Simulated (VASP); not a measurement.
Computed with PBE GGA, VASP's PBE PAW potentials (set 64) (plane waves; VASP).

Input for VASP

INCAR:
```
ISPIN = 2
EDIFF = 1E-6   # SCF stop (eV)
NELM = 100
NELMIN = 4
NELECT = 289.0
LREAL = Auto
ISMEAR = 0   # Gaussian
SYSTEM = BC35Si36
ISYM = 0
MAGMOM = 72*0.0139
LASPH = .TRUE.   # aspherical one-centre terms
LCHARG = .FALSE.
LORBIT = 11   # lm-projected
SIGMA = 0.05   # width (eV)
ENCUT = 400   # plane-wave cut-off (eV)
LHYPERFINE = .TRUE.
NUPDOWN = 1
PREC = Normal
LWAVE = .TRUE.
GGA = PE   # PBE
ALGO = Fast
```

File KPOINTS:
```
Automatic
0
gamma
1 1 1
```

### POSCAR
```
BC35Si36
1.0
  4.6409808259  -8.0384148410   0.0000000000
  4.6409808259   8.0384148410   0.0000000000
  0.0000000000   0.0000000000  10.1276834097
Si C B
36 35 1
Cartesian
  9.2794163351   0.0033930688   0.0029366403
  4.6377727553   8.0271828041   5.0780711770
  1.5333003556  -0.9013959929   7.6010615658
  1.5363897790   0.8906873107   2.5344987722
  1.5523013428   2.6766010480  10.1230705750
  6.1858705381  -5.3589862098   5.0798657985
  3.0877064788   1.7768807415   7.6154591444
  3.0880629376   3.5735746893   2.5414766539
  7.7267024523  -2.6846208202   0.0008456332
  7.7331514734  -2.6767586741   5.0794108376
  4.6410404518   4.4847463407   7.5997674504
  4.6380508327   6.2517942537   2.5432984287
  1.5564485191  -2.6862604518   0.0000405583
  6.1862721444   5.3611994378   5.0792461220
  3.1160150110  -3.5843151433   7.6109521885
  3.0909525617  -1.7922292233   2.5424207191
  3.0840582557   0.0049052521   0.0142948139
  3.0772758962   0.0071293007   5.0627158235
  4.6379172049  -0.8980804482   7.6266732244
  4.6370585553   0.8868835416   2.5467144517
  4.6386796661   2.6742800104   0.0034219660
  4.6376188168   2.6698597006   5.0806804491
  6.1919521712   1.7781328765   7.6126133980
  6.1907551685   3.5748539315   2.5416123102
  7.7295774155   2.6803718700  10.1236399655
  7.7324922012   2.6801620706   5.0802146020
  4.6390328494  -6.2313761189   7.6001752507
  4.6384982047  -4.4715640245   2.5331631728
  4.6381552900  -2.6912502392   0.0152522669
  4.6384328119  -2.7024184052   5.0665938836
  6.1626477833  -3.5852332895   7.6077389865
  6.1866084610  -1.7905889285   2.5421511262
  6.1927927805   0.0040572203   0.0137970150
  6.1969595436   0.0067692681   5.0630500856
  7.7439615662  -0.9006707976   7.6026706218
  7.7385806909   0.8914416130   2.5341014439
  9.2797761262   0.0031979330   8.2307840455
  9.2778157035   0.0012735912   3.1744202109
  1.5223506431  -0.8919083973   5.6873859644
  1.5349519753   0.8947834763   0.6288552178
  1.5444188958   2.6746486553   8.2336134680
  6.1856494798  -5.3619158551   3.1719210470
  3.0764200923   1.8011785834   5.6939064405
  3.0941243046   3.5725613249   0.6258217619
  7.7314974561  -2.6829756541   8.2269086540
  7.7288165991  -2.6826603328   3.1719830700
  4.6390236700   4.4633695784   5.6864424654
  4.6406923254   6.2493591453   0.6252651930
  6.1889621414   5.3562978745   8.2269157110
  6.1889276069   5.3560297194   3.1718561093
  3.0844374559  -3.5957168526   5.6946387287
  3.0903124586  -1.7895440607   0.6299581417
  3.0751781733  -0.0005069097   8.2650778328
  3.0726711414   0.0041247124   3.1439208604
  4.6383683059   0.8930986928   0.6341135373
  4.6401912920   2.6815250128   8.2326080494
  4.6390008572   2.6784473353   3.1698364882
  6.1999345910   1.8014438383   5.6926554953
  6.1858965016   3.5715765251   0.6253674502
  7.7352892386   2.6742050249   8.2340894985
  7.7328359280   2.6769210927   3.1723711749
  4.6384739477  -6.2549566215   5.6889337003
  4.6409408155  -4.4792821752   0.6247252741
  4.6408395493  -2.6940146010   8.2720317737
  4.6388357906  -2.7004867138   3.1472462691
  6.1933420540  -3.5955903634   5.6929990497
  6.1897762028  -1.7895845149   0.6294739362
  6.2016121686   0.0005819314   8.2643012279
  6.2018802354   0.0052214472   3.1441288587
  7.7521125389  -0.8914780994   5.6886443757
  7.7418350502   0.8962484396   0.6284518271
  4.6370332252  -0.8967840352   5.6829238489
```

POTCAR, in this order: Si C B (PBE.64 set). Program: vasp_gam. Read from the step before: WAVECAR.

What VASP printed:

OUTCAR:
```
 ion  position               nearest neighbor table
   1  1.000  1.000  0.000-  40 1.88  71 1.88  48 1.90  37 1.90  17 3.09  33 3.09   5 3.09   4 3.09
                            35 3.09  25 3.09  36 3.09   3 3.09   9 3.10  27 3.11  12 3.11  13 3.11
   2  0.000  0.999  0.501-  39 1.86  70 1.87  62 1.90  38 1.90  18 3.08  10 3.08  34 3.08  14 3.08
                             3 3.09  35 3.09  12 3.09  26 3.10   6 3.10   4 3.11  36 3.11  27 3.11
   3  0.221  0.109  0.751-  49 1.89  37 1.89  53 1.91  39 1.91  11 3.06  35 3.07  14 3.08   2 3.09
                            13 3.09   1 3.09   7 3.10  19 3.10  18 3.11  17 3.11  27 3.11  15 3.11
   4  0.110  0.221  0.250-  54 1.88  38 1.89  42 1.90  40 1.91  36 3.08  28 3.09  17 3.09  12 3.09
                            18 3.09   1 3.09   8 3.10  20 3.10  16 3.10   5 3.10   2 3.11   6 3.11
   5  0.001  0.334  1.000-  41 1.89  40 1.89  44 1.89  63 1.89   7 3.07  31 3.08  17 3.08   9 3.09
                            21 3.09  27 3.09  29 3.09   1 3.09   4 3.10  25 3.10   8 3.11  28 3.11
   6  1.000  0.333  0.502-  66 1.87  43 1.87  62 1.89  42 1.91  30 3.07  18 3.08  27 3.08  31 3.09
                            22 3.09  26 3.09  10 3.10   7 3.10   8 3.10   2 3.10  28 3.11   4 3.11
   7  0.222  0.443  0.752-  41 1.89  53 1.89  56 1.90  43 1.92   5 3.07  17 3.09  21 3.09  27 3.09
                            19 3.09   3 3.10  31 3.10   6 3.10  22 3.10  23 3.10  18 3.11  11 3.12
   8  0.110  0.555  0.251-  46 1.89  42 1.89  57 1.90  44 1.92  32 3.09  28 3.09  12 3.09   4 3.10
                            20 3.10   9 3.10   6 3.10  24 3.10  10 3.10   5 3.11  21 3.11  22 3.11
   9  0.999  0.665  0.000-  67 1.89  44 1.89  48 1.90  45 1.90   5 3.09  29 3.09  35 3.09  11 3.09
                            33 3.10  21 3.10  31 3.10   8 3.10  32 3.10   1 3.10  12 3.11  13 3.11
  10  1.000  0.667  0.502-  70 1.89  47 1.89  66 1.90  46 1.91   2 3.08  11 3.09  35 3.09  34 3.09
                            14 3.09  30 3.09   6 3.10  12 3.10  32 3.10  22 3.10   8 3.10  31 3.11
  11  0.221  0.779  0.750-  49 1.88  45 1.89  56 1.91  47 1.91   3 3.06  35 3.07  14 3.08  10 3.09
                            13 3.09   9 3.09  22 3.10  21 3.11  15 3.12  23 3.12  31 3.12   7 3.12
  12  0.111  0.889  0.251-  38 1.90  46 1.90  50 1.90  48 1.92   4 3.09  36 3.09  32 3.09  16 3.09
                             8 3.09  24 3.09   2 3.09  10 3.10  14 3.10   1 3.11   9 3.11  13 3.12
  13  0.335  0.001  0.000-  52 1.89  59 1.89  49 1.90  48 1.90  25 3.08  29 3.08  11 3.09   3 3.09
                            15 3.09  17 3.09  21 3.10  16 3.10  24 3.10   1 3.11   9 3.11  12 3.12
  14  0.333  1.000  0.502-  39 1.89  47 1.89  51 1.90  50 1.91   2 3.08  11 3.08   3 3.08  18 3.09
                            30 3.09  10 3.09  26 3.09  16 3.10  12 3.10  24 3.10  22 3.11  15 3.11
  15  0.559  0.113  0.751-  64 1.89  60 1.89  49 1.91  51 1.92  31 3.05  27 3.05  25 3.08  29 3.09
                            19 3.09  26 3.09  30 3.09  13 3.09  23 3.10  14 3.11   3 3.11  11 3.12
  16  0.444  0.222  0.251-  50 1.89  65 1.89  54 1.89  52 1.91  24 3.08  20 3.09  12 3.09  28 3.09
                            32 3.10  29 3.10  18 3.10  30 3.10  14 3.10   4 3.10  13 3.10  17 3.10
  17  0.332  0.333  0.001-  53 1.88  40 1.89  55 1.89  52 1.90   5 3.08   7 3.09   1 3.09   4 3.09
                            21 3.09  19 3.09  13 3.09  20 3.10  16 3.10  33 3.11   3 3.11  29 3.11
  18  0.331  0.332  0.500-  39 1.90  43 1.90  72 1.91  54 1.92   6 3.08   2 3.08  22 3.09  20 3.09
                             4 3.09  14 3.09  16 3.10   7 3.11   3 3.11  34 3.12  30 3.13  19 3.14
  19  0.556  0.444  0.753-  64 1.91  53 1.91  68 1.91  72 1.94  15 3.09  31 3.09  29 3.09  33 3.09
                            17 3.09   7 3.09  23 3.09   3 3.10  35 3.11  30 3.13  34 3.13  18 3.14
  20  0.444  0.555  0.251-  69 1.89  54 1.89  57 1.90  55 1.91  18 3.09  34 3.09  16 3.09  32 3.09
                            22 3.10  17 3.10   4 3.10  33 3.10   8 3.10  36 3.10  24 3.10  21 3.11
  21  0.333  0.666  0.000-  55 1.89  44 1.89  59 1.89  56 1.90   5 3.09   7 3.09  17 3.09  33 3.09
                            25 3.09  23 3.09   9 3.10  13 3.10   8 3.11  24 3.11  20 3.11  11 3.11
  22  0.334  0.666  0.502-  43 1.89  58 1.89  47 1.89  57 1.91  34 3.09  18 3.09   6 3.09  26 3.09
                            20 3.10  23 3.10   7 3.10  10 3.10  11 3.10  14 3.11   8 3.11  24 3.11
  23  0.556  0.778  0.752-  60 1.89  68 1.89  56 1.90  58 1.92  25 3.08  27 3.09  33 3.09  21 3.09
                            19 3.09  35 3.10  26 3.10  15 3.10  22 3.10   7 3.10  34 3.10  11 3.12
  24  0.445  0.889  0.251-  50 1.89  61 1.89  57 1.90  59 1.92  16 3.08  28 3.09  12 3.09  36 3.10
                            13 3.10  26 3.10   8 3.10  14 3.10  20 3.10  25 3.11  21 3.11  22 3.11
  25  0.666  0.999  1.000-  60 1.89  59 1.89  63 1.89  71 1.89  15 3.08  23 3.08  13 3.08  29 3.08
                            33 3.09  27 3.09  21 3.09   1 3.09  28 3.10   5 3.10  36 3.11  24 3.11
  26  0.666  1.000  0.502-  51 1.87  58 1.87  62 1.89  61 1.91  30 3.07  34 3.08  27 3.08  15 3.09
                             6 3.09  22 3.09  14 3.09  23 3.10  24 3.10   2 3.10  28 3.11  36 3.11
  27  0.887  0.112  0.750-  60 1.88  41 1.88  37 1.91  62 1.91  31 3.05  15 3.05   6 3.08  26 3.08
                            25 3.09   5 3.09  23 3.09   7 3.09   1 3.11   2 3.11  35 3.11   3 3.11
  28  0.778  0.222  0.250-  65 1.87  61 1.90  42 1.90  63 1.91  29 3.08   4 3.09  36 3.09  24 3.09
                            30 3.09   8 3.09  16 3.09  32 3.10  25 3.10   5 3.11  26 3.11   6 3.11
  29  0.667  0.332  0.002-  64 1.87  63 1.89  52 1.89  67 1.90  13 3.08  28 3.08  25 3.08  15 3.09
                             9 3.09  19 3.09  31 3.09   5 3.09  16 3.10  32 3.10  33 3.11  17 3.11
  30  0.668  0.332  0.500-  51 1.90  66 1.90  72 1.91  65 1.92  26 3.07   6 3.07  28 3.09  31 3.09
                            14 3.09  15 3.09  10 3.09  16 3.10  32 3.10  34 3.13  18 3.13  19 3.13
  31  0.887  0.441  0.751-  64 1.88  41 1.89  45 1.91  66 1.92  15 3.05  27 3.05   5 3.08   6 3.09
                            19 3.09  29 3.09  30 3.09   9 3.10   7 3.10  10 3.11  35 3.12  11 3.12
  32  0.778  0.555  0.251-  46 1.89  69 1.89  65 1.89  67 1.91   8 3.09  12 3.09  20 3.09  16 3.10
                            28 3.10  34 3.10  29 3.10  30 3.10  36 3.10  33 3.10  10 3.10   9 3.10
  33  0.667  0.667  0.001-  68 1.88  71 1.89  55 1.90  67 1.90  25 3.09   1 3.09  36 3.09  23 3.09
                            21 3.09  19 3.09   9 3.10  32 3.10  20 3.10  17 3.11  35 3.11  29 3.11
  34  0.667  0.668  0.500-  70 1.90  58 1.90  72 1.91  69 1.92   2 3.08  26 3.08  22 3.09  20 3.09
                            36 3.09  10 3.09  32 3.10  23 3.10  35 3.11  18 3.12  30 3.13  19 3.13
  35  0.890  0.778  0.751-  45 1.89  37 1.89  68 1.90  70 1.91  11 3.07   3 3.07   2 3.09  10 3.09
                             9 3.09   1 3.09  23 3.10  19 3.11  34 3.11  33 3.11  27 3.11  31 3.12
  36  0.778  0.889  0.250-  69 1.88  38 1.89  61 1.90  71 1.91   4 3.08  33 3.09  28 3.09  12 3.09
                            34 3.09   1 3.09  24 3.10  32 3.10  20 3.10  25 3.11   2 3.11  26 3.11
  37  1.000  1.000  0.813-  35 1.89   3 1.89   1 1.90  27 1.91
  38  0.999  1.000  0.313-  36 1.89   4 1.89  12 1.90   2 1.90
...
```

**OSZICAR**
```
       N       E                     dE             d eps       ncg     rms          rms(c)
DAV:   1    -0.509564299712E+03   -0.50956E+03   -0.28088E-05   808   0.171E-02    0.517E-03
RMM:   2    -0.509564297165E+03    0.25476E-05   -0.10355E-05   766   0.687E-03    0.246E-03
RMM:   3    -0.509564296961E+03    0.20419E-06   -0.76523E-06   700   0.403E-03    0.173E-03
RMM:   4    -0.509564297000E+03   -0.39741E-07   -0.83603E-07   517   0.195E-03
   1 F= -.50956430E+03 E0= -.50956199E+03  d E =-.461876E-02  mag=     1.0000
```

File OUTCAR:
```
------------------------ aborting loop because EDIFF is reached ----------------------------------------
  FORCE on cell =-STRESS in cart. coord.  units (eV):
  Direction    XX          YY          ZZ          XY          YZ          ZX
  --------------------------------------------------------------------------------------
  Total       37.5168139     36.5702419     10.9228676     -0.0469702     -0.1334144      0.0306318
  in kB       79.5456123     77.5386283     23.1593811     -0.0995892     -0.2828739      0.0649475
  external PRESSURE =      60.0812073 kB  Pullay stress =       0.0000000 kB
  volume of cell :      755.65
      direct lattice vectors                 reciprocal lattice vectors
     4.640980826 -8.038414841  0.000000000     0.107735847 -0.062201318  0.000000000
     4.640980826  8.038414841  0.000000000     0.107735847  0.062201318  0.000000000
     0.000000000  0.000000000 10.127683410     0.000000000  0.000000000  0.098739263
 POSITION                                       TOTAL-FORCE (eV/Angst)
 -----------------------------------------------------------------------------------
      9.27942      0.00339      0.00294         0.002681     -0.004803     -0.005732
      4.63777      8.02718      5.07807        -0.012146      0.000826     -0.001442
      1.53330     -0.90140      7.60106        -0.004360      0.003041      0.005688
      1.53639      0.89069      2.53450        -0.003201      0.001572     -0.007709
      1.55230      2.67660     10.12307        -0.007702      0.008387      0.002903
      6.18587     -5.35899      5.07987        -0.003735      0.013530      0.004919
      3.08771      1.77688      7.61546        -0.007108      0.006608     -0.002960
      3.08806      3.57357      2.54148        -0.003222      0.009897      0.008598
      7.72670     -2.68462      0.00085        -0.011065      0.004466     -0.002563
      7.73315     -2.67676      5.07941        -0.005155      0.000977     -0.003657
      4.64104      4.48475      7.59977        -0.015211      0.004769      0.007807
      4.63805      6.25179      2.54330         0.001917      0.003032      0.000408
      1.55645     -2.68626      0.00004        -0.005391      0.000955      0.003707
      6.18627      5.36120      5.07925        -0.008098      0.001654     -0.000899
      3.11602     -3.58432      7.61095        -0.000841      0.003625     -0.005171
      3.09095     -1.79223      2.54242        -0.001067      0.004554     -0.000566
      3.08406      0.00491      0.01429         0.000694      0.001533     -0.002442
      3.07728      0.00713      5.06272         0.006379      0.002665      0.012699
      4.63792     -0.89808      7.62667         0.007498      0.000239      0.002212
      4.63706      0.88688      2.54671         0.008423      0.001793     -0.007403
      4.63868      2.67428      0.00342         0.002587      0.002556      0.005498
      4.63762      2.66986      5.08068         0.012907     -0.000711      0.004391
      6.19195      1.77813      7.61261         0.002895     -0.009163      0.001923
      6.19076      3.57485      2.54161        -0.003733     -0.005319      0.000385
      7.72958      2.68037     10.12364        -0.002998     -0.005967      0.002287
      7.73249      2.68016      5.08021         0.004364      0.000556     -0.000009
      4.63903     -6.23138      7.60018        -0.000205     -0.012191      0.002497
      4.63850     -4.47156      2.53316        -0.003120      0.001689      0.004489
      4.63816     -2.69125      0.01525         0.005916     -0.001088     -0.005790
      4.63843     -2.70242      5.06659         0.005025      0.003270      0.002432
      6.16265     -3.58523      7.60774         0.009474      0.007508     -0.003178
      6.18661     -1.79059      2.54215        -0.000065     -0.001274      0.001413
      6.19279      0.00406      0.01380         0.009551     -0.005687      0.000274
      6.19696      0.00677      5.06305         0.010298      0.008663      0.005697
      7.74396     -0.90067      7.60267        -0.001564      0.002326     -0.008002
      7.73858      0.89144      2.53410        -0.004422     -0.000758     -0.003743
      9.27978      0.00320      8.23078         0.005353      0.003054     -0.002385
      9.27782      0.00127      3.17442         0.012712      0.006434     -0.005516
      1.52235     -0.89191      5.68739         0.009109     -0.001606      0.000673
      1.53495      0.89478      0.62886        -0.003141      0.006283      0.005091
      1.54442      2.67465      8.23361        -0.004817     -0.007736      0.003557
      6.18565     -5.36192      3.17192         0.000573     -0.013418     -0.003326
      3.07642      1.80118      5.69391         0.005845     -0.000022      0.001204
      3.09412      3.57256      0.62582        -0.003774     -0.007241      0.005416
      7.73150     -2.68298      8.22691         0.004091     -0.003161      0.002999
      7.72882     -2.68266      3.17198         0.007931     -0.000641     -0.003016
      4.63902      4.46337      5.68644         0.001654     -0.004442      0.004220
      4.64069      6.24936      0.62527        -0.003306     -0.002186      0.000577
      6.18896      5.35630      8.22692        -0.004501     -0.002345     -0.003685
      6.18893      5.35603      3.17186         0.000892     -0.003454     -0.006040
      3.08444     -3.59572      5.69464        -0.004645     -0.009974     -0.006514
      3.09031     -1.78954      0.62996        -0.003224      0.002759     -0.001277
      3.07518     -0.00051      8.26508        -0.002398      0.008150     -0.005291
      3.07267      0.00412      3.14392         0.003051      0.010278     -0.000121
      4.63837      0.89310      0.63411         0.001957     -0.001789     -0.003968
      4.64019      2.68153      8.23261        -0.002253      0.002026     -0.002939
      4.63900      2.67845      3.16984        -0.003391     -0.002222     -0.003920
      6.19993      1.80144      5.69266        -0.000756      0.005472      0.005461
      6.18590      3.57158      0.62537        -0.005092      0.001874      0.006062
      7.73529      2.67421      8.23409        -0.007448     -0.002978      0.002149
      7.73284      2.67692      3.17237         0.001949     -0.006901     -0.004497
      4.63847     -6.25496      5.68893         0.001603     -0.002968      0.003145
      4.64094     -4.47928      0.62473        -0.008250     -0.007485      0.006204
      4.64084     -2.69401      8.27203        -0.007271     -0.003603     -0.004731
      4.63884     -2.70049      3.14725        -0.002333     -0.000456      0.000837
      6.19334     -3.59559      5.69300         0.000745     -0.013978     -0.004550
      6.18978     -1.78958      0.62947        -0.008202      0.001425      0.004639
      6.20161      0.00058      8.26430         0.004600      0.006947      0.001990
      6.20188      0.00522      3.14413         0.004707     -0.000754      0.002522
      7.75211     -0.89148      5.68864         0.015589     -0.002668     -0.012195
      7.74184      0.89625      0.62845         0.006424     -0.004190      0.000353
      4.63703     -0.89678      5.68292        -0.000180     -0.002209     -0.002091
 -----------------------------------------------------------------------------------
    total drift:                                0.002210     -0.036585      0.145446
  FREE ENERGIE OF THE ION-ELECTRON SYSTEM (eV)
  ---------------------------------------------------
  free  energy   TOTEN  =      -509.5642970004 eV

  energy  without entropy=     -509.5596782371  energy(sigma->0) =     -509.56198762

 total charge

# of ion       s       p       d       tot
------------------------------------------
    1        0.697   0.978   0.000   1.675
    2        0.709   0.985   0.000   1.694
    3        0.698   0.971   0.000   1.668
    4        0.700   0.980   0.000   1.680
    5        0.695   0.978   0.000   1.673
    6        0.699   0.986   0.000   1.685
    7        0.699   0.968   0.000   1.667
    8        0.699   0.971   0.000   1.670
    9        0.696   0.975   0.000   1.671
   10        0.699   0.973   0.000   1.672
   11        0.698   0.973   0.000   1.670
   12        0.701   0.966   0.000   1.667
...
```
(Selected blocks of OUTCAR.)

At this cut-off the stress carries a Pulay error, which pulls relaxed volumes low. The cell is charged, with a uniform compensating background, so its total energy and pressure hold spurious terms and aren't those of an isolated defect.  The supercell is sampled at Γ alone, which is coarse: total energies, pressure and levels can be off, energies of defects by several tenths of an eV.

The cell is a supercell with a defect, built from SiC (4h): B_C, charge -2. Boron on a carbon site is a single acceptor, filled at charge -1. The second extra electron, which gives the moment of 1, sits in the conduction band and is spread over the cell, so this isn't a bound charge state of the defect.
